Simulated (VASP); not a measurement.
```
SrSe
1.0
    0.00000     3.08688     3.08688
    3.08688     0.00000     3.08688
    3.08688     3.08688     0.00000
Sr Se
1 1
Cartesian
  0.00000   0.00000   0.00000
  3.08688   3.08688   3.08688
```

Level of theory: PBE GGA, VASP's PBE PAW potentials (set 64) (plane waves; VASP). Run with 520 eV cut-off, 7×7×7 Γ-centred mesh, Gaussian smearing of 0.050 eV, potentials Sr_sv Se.

Task: Give the stress tensor in GPa (positive for a compressed cell).

Result: 
```
2.92  0.00  0.00
0.00  2.92  0.00
0.00  0.00  2.92
```
The pressure is its mean diagonal, 2.92 GPa.

The compound is SrSe in the rock salt structure. This cell is one point of a volume scan, at 0.94 of the reference volume.
